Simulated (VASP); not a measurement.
Level of theory: PBE GGA, VASP's PBE PAW potentials (set 64) (plane waves; VASP 6.6.1).

VASP ran on this input.

### INCAR
```
ALGO  =  Fast
EDIFF  =  1E-5
EDIFFG  =  -0.03
ENCUT  =  400
GGA  =  PE
IBRION  =  2
ISIF  =  2
ISMEAR  =  0
ISPIN  =  2
ISYM  =  0
LASPH  =  .TRUE.
LCHARG  =  .FALSE.
LMAXMIX  =  4
LORBIT  =  10
LREAL  =  Auto
LWAVE  =  .FALSE.
MAGMOM  =  72*0.0139
NELECT  =  635.0
NELM  =  100
NELMIN  =  4
NSW  =  60
NUPDOWN  =  1
PREC  =  Normal
SIGMA  =  0.05
SYSTEM  =  LiZn35O36
```

POSCAR:
```
LiZn35O36
1
    4.9323206922    -8.5430313976     0.0000000000
    4.9323206922     8.5430313976     0.0000000000
    0.0000000000     0.0000000000    10.5847753715
Zn O Li
35 36 1
Direct
  0.2222220000   0.1111110000   0.2500000000
  0.1111110000   0.2222220000   0.0000000000
  0.2222220000   0.1111110000   0.7500000000
  0.1111110000   0.2222220000   0.5000000000
  0.2222220000   0.4444440000   0.2500000000
  0.1111110000   0.5555560000   0.0000000000
  0.2222220000   0.4444440000   0.7500000000
  0.1111110000   0.5555560000   0.5000000000
  0.2222220000   0.7777780000   0.2500000000
  0.1111110000   0.8888890000   0.0000000000
  0.2222220000   0.7777780000   0.7500000000
  0.1111110000   0.8888890000   0.5000000000
  0.5555560000   0.1111110000   0.2500000000
  0.4444440000   0.2222220000   0.0000000000
  0.5555560000   0.1111110000   0.7500000000
  0.4444440000   0.2222220000   0.5000000000
  0.5555560000   0.4444440000   0.2500000000
  0.4444440000   0.5555560000   0.0000000000
  0.5555560000   0.4444440000   0.7500000000
  0.5555560000   0.7777780000   0.2500000000
  0.4444440000   0.8888890000   0.0000000000
  0.5555560000   0.7777780000   0.7500000000
  0.4444440000   0.8888890000   0.5000000000
  0.8888890000   0.1111110000   0.2500000000
  0.7777780000   0.2222220000   0.0000000000
  0.8888890000   0.1111110000   0.7500000000
  0.7777780000   0.2222220000   0.5000000000
  0.8888890000   0.4444440000   0.2500000000
  0.7777780000   0.5555560000   0.0000000000
  0.8888890000   0.4444440000   0.7500000000
  0.7777780000   0.5555560000   0.5000000000
  0.8888890000   0.7777780000   0.2500000000
  0.7777780000   0.8888890000   0.0000000000
  0.8888890000   0.7777780000   0.7500000000
  0.7777780000   0.8888890000   0.5000000000
  0.2222220000   0.1111110000   0.4410000000
  0.1111110000   0.2222220000   0.1910000000
  0.2222220000   0.1111110000   0.9410000000
  0.1111110000   0.2222220000   0.6910000000
  0.2230370000   0.4445880000   0.4365480000
  0.1111110000   0.5555560000   0.1910000000
  0.2222220000   0.4444440000   0.9410000000
  0.1111110000   0.5555560000   0.6910000000
  0.2222220000   0.7777780000   0.4410000000
  0.1111110000   0.8888890000   0.1910000000
  0.2222220000   0.7777780000   0.9410000000
  0.1111110000   0.8888890000   0.6910000000
  0.5555560000   0.1111110000   0.4410000000
  0.4444440000   0.2222220000   0.1910000000
  0.5555560000   0.1111110000   0.9410000000
  0.4444440000   0.2222220000   0.6910000000
  0.5520270000   0.4441260000   0.4382520000
  0.4444440000   0.5555560000   0.1910000000
  0.5555560000   0.4444440000   0.9410000000
  0.4470010000   0.5578400000   0.6929260000
  0.5553270000   0.7725700000   0.4416310000
  0.4444440000   0.8888890000   0.1910000000
  0.5555560000   0.7777780000   0.9410000000
  0.4444440000   0.8888890000   0.6910000000
  0.8888890000   0.1111110000   0.4410000000
  0.7777780000   0.2222220000   0.1910000000
  0.8888890000   0.1111110000   0.9410000000
  0.7777780000   0.2222220000   0.6910000000
  0.8888890000   0.4444440000   0.4410000000
  0.7777780000   0.5555560000   0.1910000000
  0.8888890000   0.4444440000   0.9410000000
  0.7777780000   0.5555560000   0.6910000000
  0.8888890000   0.7777780000   0.4410000000
  0.7777780000   0.8888890000   0.1910000000
  0.8888890000   0.7777780000   0.9410000000
  0.7777780000   0.8888890000   0.6910000000
  0.4398020000   0.5552580000   0.4992950000
```

**KPOINTS**
```
Automatic mesh
0
Gamma
1 1 1
0 0 0
```

POTCAR, in this order: Zn O Li (PBE.64 set). Program: vasp_gam.

Output

OSZICAR:
```
       N       E                     dE             d eps       ncg     rms          rms(c)
DAV:   1     0.105504878503E+05    0.10550E+05   -0.24500E+05  1528   0.230E+03
DAV:   2     0.233740826855E+04   -0.82131E+04   -0.78505E+04  1528   0.662E+02
DAV:   3    -0.432135149734E+02   -0.23806E+04   -0.22260E+04  1596   0.282E+02
DAV:   4    -0.367295405034E+03   -0.32408E+03   -0.31658E+03  1680   0.113E+02
DAV:   5    -0.378778458466E+03   -0.11483E+02   -0.11397E+02  1712   0.210E+01    0.587E+01
RMM:   6    -0.321953751426E+03    0.56825E+02   -0.21446E+02  1528   0.231E+01    0.456E+01
RMM:   7    -0.322625212578E+03   -0.67146E+00   -0.36596E+01  1528   0.142E+01    0.182E+01
RMM:   8    -0.322861230381E+03   -0.23602E+00   -0.67977E+00  1536   0.468E+00    0.152E+01
RMM:   9    -0.322095097191E+03    0.76613E+00   -0.24393E+00  1531   0.324E+00    0.666E+00
RMM:  10    -0.321973377916E+03    0.12172E+00   -0.67272E-01  1530   0.172E+00    0.330E+00
RMM:  11    -0.321923292637E+03    0.50085E-01   -0.17857E-01  1570   0.936E-01    0.128E+00
RMM:  12    -0.321916794309E+03    0.64983E-02   -0.76892E-02  1549   0.441E-01    0.647E-01
RMM:  13    -0.321919044270E+03   -0.22500E-02   -0.31147E-02  1549   0.278E-01    0.295E-01
RMM:  14    -0.321921227041E+03   -0.21828E-02   -0.84218E-03  1556   0.167E-01    0.123E-01
RMM:  15    -0.321921576158E+03   -0.34912E-03   -0.19484E-03  1566   0.787E-02    0.549E-02
RMM:  16    -0.321921676443E+03   -0.10028E-03   -0.54254E-04  1621   0.356E-02    0.335E-02
RMM:  17    -0.321921704023E+03   -0.27580E-04   -0.10255E-04  1351   0.192E-02    0.140E-02
RMM:  18    -0.321921716558E+03   -0.12534E-04   -0.34929E-05  1079   0.988E-03    0.775E-03
RMM:  19    -0.321921717343E+03   -0.78583E-06   -0.70940E-06   892   0.459E-03
   1 F= -.32192172E+03 E0= -.32189360E+03  d E =-.321922E+03  mag=     1.0000
       N       E                     dE             d eps       ncg     rms          rms(c)
DAV:   1    -0.321988139618E+03   -0.66423E-01   -0.79860E+01  1712   0.163E+01    0.154E+00
RMM:   2    -0.322115356294E+03   -0.12722E+00   -0.14062E+00  1528   0.237E+00    0.111E+00
RMM:   3    -0.322121060974E+03   -0.57047E-02   -0.16648E-01  1528   0.830E-01    0.577E-01
RMM:   4    -0.322119908745E+03    0.11522E-02   -0.27168E-02  1593   0.339E-01    0.424E-01
RMM:   5    -0.322119060788E+03    0.84796E-03   -0.64093E-03  1533   0.172E-01    0.266E-01
RMM:   6    -0.322118781704E+03    0.27908E-03   -0.29663E-03  1531   0.945E-02    0.111E-01
RMM:   7    -0.322118851834E+03   -0.70130E-04   -0.66446E-04  1566   0.437E-02    0.592E-02
RMM:   8    -0.322118847223E+03    0.46107E-05   -0.15702E-04  1479   0.229E-02    0.392E-02
RMM:   9    -0.322118842461E+03    0.47618E-05   -0.74798E-05  1229   0.147E-02
   2 F= -.32211884E+03 E0= -.32209091E+03  d E =-.197125E+00  mag=     1.0000
       N       E                     dE             d eps       ncg     rms          rms(c)
DAV:   1    -0.322120088573E+03   -0.12413E-02   -0.48472E+00  1688   0.403E+00    0.389E-01
RMM:   2    -0.322127758412E+03   -0.76698E-02   -0.85855E-02  1528   0.589E-01    0.291E-01
RMM:   3    -0.322128046672E+03   -0.28826E-03   -0.10150E-02  1528   0.203E-01    0.148E-01
RMM:   4    -0.322127938300E+03    0.10837E-03   -0.14487E-03  1583   0.786E-02    0.103E-01
RMM:   5    -0.322127894872E+03    0.43429E-04   -0.41291E-04  1524   0.438E-02    0.535E-02
RMM:   6    -0.322127895680E+03   -0.80861E-06   -0.16149E-04  1397   0.214E-02    0.250E-02
RMM:   7    -0.322127898082E+03   -0.24019E-05   -0.29739E-05  1012   0.102E-02
   3 F= -.32212790E+03 E0= -.32209989E+03  d E =-.206181E+00  mag=     1.0000
       N       E                     dE             d eps       ncg     rms          rms(c)
DAV:   1    -0.322127800787E+03    0.94893E-04   -0.49640E-02  1696   0.410E-01    0.444E-02
RMM:   2    -0.322127889482E+03   -0.88695E-04   -0.95952E-04  1528   0.626E-02    0.341E-02
RMM:   3    -0.322127895806E+03   -0.63235E-05   -0.12105E-04  1404   0.225E-02    0.196E-02
RMM:   4    -0.322127896160E+03   -0.35443E-06   -0.20995E-05   953   0.105E-02
   4 F= -.32212790E+03 E0= -.32209987E+03  d E =-.206179E+00  mag=     1.0000
       N       E                     dE             d eps       ncg     rms          rms(c)
DAV:   1    -0.322128255882E+03   -0.36008E-03   -0.37446E+00  1584   0.372E+00    0.398E-01
RMM:   2    -0.322137245059E+03   -0.89892E-02   -0.96325E-02  1528   0.651E-01    0.287E-01
RMM:   3    -0.322137894956E+03   -0.64990E-03   -0.12203E-02  1528   0.241E-01    0.142E-01
RMM:   4    -0.322137921655E+03   -0.26699E-04   -0.14384E-03  1562   0.866E-02    0.135E-01
RMM:   5    -0.322137823456E+03    0.98199E-04   -0.34548E-04  1526   0.432E-02    0.717E-02
RMM:   6    -0.322137808064E+03    0.15392E-04   -0.16160E-04  1464   0.244E-02    0.386E-02
RMM:   7    -0.322137810801E+03   -0.27363E-05   -0.31302E-05  1040   0.112E-02
   5 F= -.32213781E+03 E0= -.32210921E+03  d E =-.991464E-02  mag=     1.0000
       N       E                     dE             d eps       ncg     rms          rms(c)
DAV:   1    -0.322134625540E+03    0.31825E-02   -0.20036E+00  1584   0.272E+00    0.303E-01
RMM:   2    -0.322139490312E+03   -0.48648E-02   -0.52201E-02  1528   0.477E-01    0.217E-01
RMM:   3    -0.322139855769E+03   -0.36546E-03   -0.66660E-03  1528   0.177E-01    0.105E-01
RMM:   4    -0.322139874488E+03   -0.18720E-04   -0.79279E-04  1570   0.630E-02    0.972E-02
RMM:   5    -0.322139826466E+03    0.48022E-04   -0.17879E-04  1497   0.307E-02    0.521E-02
RMM:   6    -0.322139820149E+03    0.63170E-05   -0.83226E-05  1383   0.175E-02
   6 F= -.32213982E+03 E0= -.32211082E+03  d E =-.119240E-01  mag=     1.0000
       N       E                     dE             d eps       ncg     rms          rms(c)
DAV:   1    -0.322140297696E+03   -0.47123E-03   -0.10947E+00  1600   0.197E+00    0.189E-01
RMM:   2    -0.322142350629E+03   -0.20529E-02   -0.22296E-02  1528   0.298E-01    0.116E-01
RMM:   3    -0.322142507436E+03   -0.15681E-03   -0.28573E-03  1528   0.112E-01    0.633E-02
RMM:   4    -0.322142517416E+03   -0.99797E-05   -0.36936E-04  1547   0.431E-02    0.627E-02
RMM:   5    -0.322142487159E+03    0.30257E-04   -0.80053E-05  1376   0.211E-02    0.289E-02
RMM:   6    -0.322142482119E+03    0.50396E-05   -0.38519E-05  1058   0.124E-02
   7 F= -.32214248E+03 E0= -.32211350E+03  d E =-.266197E-02  mag=     1.0000
       N       E                     dE             d eps       ncg     rms          rms(c)
DAV:   1    -0.322140123663E+03    0.23635E-02   -0.17039E+00  1584   0.245E+00    0.236E-01
RMM:   2    -0.322143318152E+03   -0.31945E-02   -0.34667E-02  1528   0.371E-01    0.147E-01
RMM:   3    -0.322143562851E+03   -0.24470E-03   -0.44250E-03  1528   0.138E-01    0.783E-02
RMM:   4    -0.322143580880E+03   -0.18029E-04   -0.57240E-04  1549   0.530E-02    0.788E-02
RMM:   5    -0.322143534661E+03    0.46219E-04   -0.12411E-04  1474   0.264E-02    0.366E-02
RMM:   6    -0.322143526923E+03    0.77373E-05   -0.59652E-05  1217   0.152E-02
   8 F= -.32214353E+03 E0= -.32211458E+03  d E =-.370677E-02  mag=     1.0000
       N       E                     dE             d eps       ncg     rms          rms(c)
DAV:   1    -0.322142842695E+03    0.69197E-03   -0.11335E+00  1584   0.198E+00    0.178E-01
RMM:   2    -0.322144785160E+03   -0.19425E-02   -0.21253E-02  1528   0.291E-01    0.110E-01
RMM:   3    -0.322144924132E+03   -0.13897E-03   -0.26885E-03  1528   0.108E-01    0.620E-02
RMM:   4    -0.322144922942E+03    0.11907E-05   -0.33476E-04  1549   0.400E-02    0.593E-02
RMM:   5    -0.322144896809E+03    0.26133E-04   -0.84952E-05  1388   0.213E-02    0.287E-02
RMM:   6    -0.322144892488E+03    0.43210E-05   -0.45106E-05  1122   0.126E-02
   9 F= -.32214489E+03 E0= -.32211615E+03  d E =-.136556E-02  mag=     1.0000
```

**OUTCAR**
```
------------------------ aborting loop because EDIFF is reached ----------------------------------------
  FORCE on cell =-STRESS in cart. coord.  units (eV):
  Direction    XX          YY          ZZ          XY          YZ          ZX
  --------------------------------------------------------------------------------------
  Total      -42.6415457    -42.0885796    -43.7045047      0.0232288     -0.0059761      0.0098625
  in kB      -76.5893830    -75.5961890    -78.4985862      0.0417217     -0.0107337      0.0177143
  external PRESSURE =     -76.8947194 kB  Pullay stress =       0.0000000 kB
  volume of cell :      892.02
      direct lattice vectors                 reciprocal lattice vectors
     4.932320692 -8.543031398  0.000000000     0.101372160 -0.058527234  0.000000000
     4.932320692  8.543031398  0.000000000     0.101372160  0.058527234  0.000000000
     0.000000000  0.000000000 10.584775371     0.000000000  0.000000000  0.094475316
  FREE ENERGIE OF THE ION-ELECTRON SYSTEM (eV)
  ---------------------------------------------------
  free  energy   TOTEN  =      -322.1448924882 eV

  energy  without entropy=     -322.0874004290  energy(sigma->0) =     -322.11614646

 total charge

# of ion       s       p       d       tot
------------------------------------------
    1        0.438   0.450   9.876  10.763
    2        0.438   0.450   9.876  10.765
    3        0.438   0.451   9.876  10.765
    4        0.442   0.456   9.871  10.770
    5        0.440   0.452   9.872  10.765
    6        0.438   0.450   9.876  10.764
    7        0.441   0.456   9.872  10.768
    8        0.442   0.457   9.871  10.770
    9        0.438   0.451   9.876  10.764
   10        0.437   0.448   9.877  10.762
   11        0.438   0.451   9.876  10.765
   12        0.439   0.452   9.874  10.765
   13        0.437   0.449   9.875  10.761
   14        0.438   0.450   9.876  10.764
   15        0.438   0.451   9.875  10.763
   16        0.442   0.457   9.871  10.770
   17        0.440   0.453   9.872  10.765
   18        0.437   0.449   9.874  10.761
   19        0.441   0.455   9.872  10.768
   20        0.440   0.453   9.872  10.765
   21        0.438   0.450   9.876  10.764
   22        0.440   0.455   9.872  10.768
   23        0.442   0.457   9.871  10.770
   24        0.437   0.449   9.875  10.761
   25        0.437   0.448   9.877  10.762
   26        0.438   0.451   9.875  10.764
   27        0.438   0.449   9.873  10.759
   28        0.437   0.449   9.875  10.761
   29        0.438   0.450   9.876  10.764
   30        0.438   0.451   9.875  10.764
   31        0.442   0.456   9.871  10.770
   32        0.438   0.450   9.876  10.764
   33        0.438   0.450   9.876  10.764
   34        0.438   0.451   9.875  10.764
   35        0.442   0.457   9.871  10.771
   36        1.573   3.440   0.000   5.013
   37        1.573   3.442   0.000   5.015
   38        1.572   3.444   0.000   5.017
   39        1.573   3.442   0.000   5.015
   40        1.575   3.441   0.000   5.016
   41        1.573   3.442   0.000   5.015
   42        1.573   3.442   0.000   5.015
   43        1.573   3.442   0.000   5.015
   44        1.573   3.440   0.000   5.013
   45        1.573   3.443   0.000   5.016
   46        1.572   3.444   0.000   5.017
   47        1.573   3.442   0.000   5.015
   48        1.575   3.436   0.000   5.011
   49        1.573   3.441   0.000   5.015
   50        1.573   3.444   0.000   5.016
   51        1.573   3.442   0.000   5.015
   52        1.575   3.440   0.000   5.015
   53        1.573   3.441   0.000   5.013
   54        1.573   3.442   0.000   5.015
   55        1.573   3.446   0.000   5.019
   56        1.575   3.440   0.000   5.015
   57        1.573   3.442   0.000   5.015
   58        1.573   3.442   0.000   5.016
   59        1.573   3.442   0.000   5.015
   60        1.575   3.436   0.000   5.011
   61        1.572   3.443   0.000   5.016
   62        1.573   3.444   0.000   5.016
   63        1.572   3.444   0.000   5.016
   64        1.575   3.436   0.000   5.011
   65        1.573   3.442   0.000   5.015
   66        1.573   3.444   0.000   5.016
   67        1.573   3.442   0.000   5.015
   68        1.573   3.440   0.000   5.013
   69        1.573   3.442   0.000   5.015
   70        1.572   3.444   0.000   5.017
   71        1.573   3.442   0.000   5.015
   72        0.092   0.187   0.000   0.279
--------------------------------------------------
tot         72.087 139.902 345.596 557.585

 magnetization (x)

# of ion       s       p       d       tot
------------------------------------------
    1       -0.001  -0.000   0.006   0.005
    2       -0.001  -0.000   0.006   0.005
    3       -0.001  -0.000   0.007   0.005
    4       -0.001  -0.000   0.010   0.008
    5       -0.001  -0.000   0.008   0.007
    6       -0.001  -0.000   0.006   0.005
    7       -0.001  -0.000   0.009   0.008
    8       -0.001  -0.000   0.010   0.008
    9       -0.001  -0.000   0.006   0.005
...
```
(Selected blocks of OUTCAR.)

CONTCAR:
```
LiZn35O36
   1.00000000000000
     4.9323206922000002   -8.5430313976000001    0.0000000000000000
     4.9323206922000002    8.5430313976000001    0.0000000000000000
     0.0000000000000000    0.0000000000000000   10.5847753714999993
  Zn              O               Li
    35    36     1
Direct
     0.2224297427716258    0.1115571763372935    0.2508973621798251
     0.1113668498218466    0.2226715230988961    0.0006174292626650
     0.2225839677636647    0.1118444653031421    0.7501246496632581
     0.1132036847409616    0.2259450987348096    0.4996187927458025
     0.2236345390138766    0.4451416298340573    0.2539643148246962
     0.1113505425088573    0.5553686778830568    0.0005954951575482
     0.2258991940798438    0.4463174090854033    0.7484366683328901
     0.1130227088345076    0.5538240923544407    0.4996122643564384
     0.2225174530375121    0.7775288304238038    0.2508753392920915
     0.1111100743679758    0.8888728060423721    0.0007970929702012
     0.2226920003708875    0.7774471432669787    0.7501470435284855
     0.1111046195527856    0.8887329832862830    0.5007991977371651
     0.5551657377204839    0.1108654500456733    0.2512515564067425
     0.4446901532607424    0.2227398872236876    0.0007030953767389
     0.5552629392441003    0.1110006661650515    0.7502651899135818
     0.4459082410781994    0.2259474214177110    0.4997021652253948
     0.5546053247765277    0.4451831915016721    0.2542769339289639
     0.4445977841548041    0.5557153006463057    0.9992400687242752
     0.5536824558638515    0.4464318968127463    0.7482603241874080
     0.5547640415919771    0.7759420637248442    0.2544717261246253
     0.4447112104372816    0.8885929180386002    0.0009852604753147
     0.5537852500208190    0.7741025494656730    0.7483809366108463
     0.4459771324941440    0.8863936898147202    0.4998263156125872
     0.8890693587597206    0.1108837798958530    0.2512459157075950
     0.7777768702245965    0.2222432974580960    0.0008627807288962
     0.8891943440790934    0.1111220275175011    0.7502295131905088
     0.7777136237665599    0.2221608052099095    0.4998475585648261
     0.8890462554755131    0.4448835458603611    0.2512082299326597
     0.7772548356825192    0.5552965739208985    0.0007924785736947
     0.8890778022094042    0.4448198592849122    0.7501286192352422
     0.7731880262008730    0.5539189640712431    0.4996080942884342
     0.8884134735558544    0.7775159623667033    0.2509102402558811
     0.7772895520987099    0.8886362953115561    0.0009556595806602
     0.8881973204914841    0.7773408672596265    0.7501857612807531
     0.7737224244528510    0.8861568941887596    0.4998754475188578
     0.2219587852728839    0.1106854576517276    0.4408683740601299
     0.1111121800200290    0.2221750925577762    0.1900908316272655
     0.2222006899775177    0.1110147274029173    0.9399475081580480
     0.1110995549107198    0.2223138180973507    0.6901153595447076
     0.2193007171125459    0.4430237840742378    0.4396480968901746
     0.1111063029192995    0.5556436714931975    0.1901023720793018
     0.2217317222506340    0.4441842328873770    0.9395899615802673
     0.1109816742439847    0.5554777395728877    0.6901137033390912
     0.2221318782939362    0.7777771309932412    0.4408563223133227
     0.1110942925598635    0.8888254784787215    0.1908416724867589
     0.2223062485424247    0.7778747131531151    0.9399876838531919
     0.1111659128835608    0.8888925442963166    0.6905841937576911
     0.5547961879161079    0.1106094510188710    0.4410504487905121
     0.4444381322415104    0.2222783723168515    0.1902387248211298
     0.5554961279492792    0.1110133321636723    0.9401219796266250
     0.4445423120760994    0.2222356982056924    0.6901768062122766
     0.5558532656043280    0.4431430030250097    0.4399854890403331
     0.4444056675227576    0.5555836005247788    0.1885693487063595
     0.5558431614117582    0.4441921426562404    0.9394513074680734
     0.4443513319575276    0.5556060849925250    0.6919347168840468
     0.5566581899183959    0.7797655178334653    0.4401858033801047
     0.4445266310362381    0.8886742442238083    0.1904340384003827
     0.5559258212803463    0.7784447852578954    0.9395220699143418
     0.4445944835840937    0.8890750176864262    0.6902038843907635
     0.8889049445543441    0.1104453873111009    0.4410464305971259
     0.7777708448714962    0.2222409997598601    0.1908767232132936
     0.8888922785960802    0.1110556721525657    0.9400830939180979
     0.7778270867513505    0.2223086328361985    0.6901285653448651
     0.8887524983394298    0.4450793919593661    0.4410222229213155
     0.7775285966401803    0.5555366869976766    0.1902769862581777
     0.8888835795633617    0.4444803081416931    0.9399731306229983
     0.7777639498341250    0.5554157750789296    0.6900626603599900
     0.8890927452804148    0.7777372535942390    0.4408650411858782
     0.7775626749763727    0.8886855481236940    0.1903983981503004
     0.8889440421482866    0.7778048618884881    0.9400585984283961
     0.7779666385642601    0.8891431881592465    0.6902906936600014
     0.4434513138899985    0.5550149105802026    0.5012492365191842
```

At this cut-off the stress carries a Pulay error, which pulls relaxed volumes low. The cell is charged, with a uniform compensating background: its total energy and pressure depend on the zero of the potential and hold no correction for this, so the large negative pressure isn't a physical stress of the defect. The supercell is sampled at Γ alone, which is coarse: total energies, pressure and levels can be off, energies of defects by several tenths of an eV.

The cell is a supercell with a defect, built from ZnO (wurtzite): Li_Zn, charge +2. Li on a Zn site is an acceptor, so this charge puts holes in the valence band. Here they spread over the oxygens of the whole cell and aren't bound at the defect, so this isn't a true localised +2 state. The total moment was held at 1 μB by NUPDOWN; no other spin state was tried in this run.
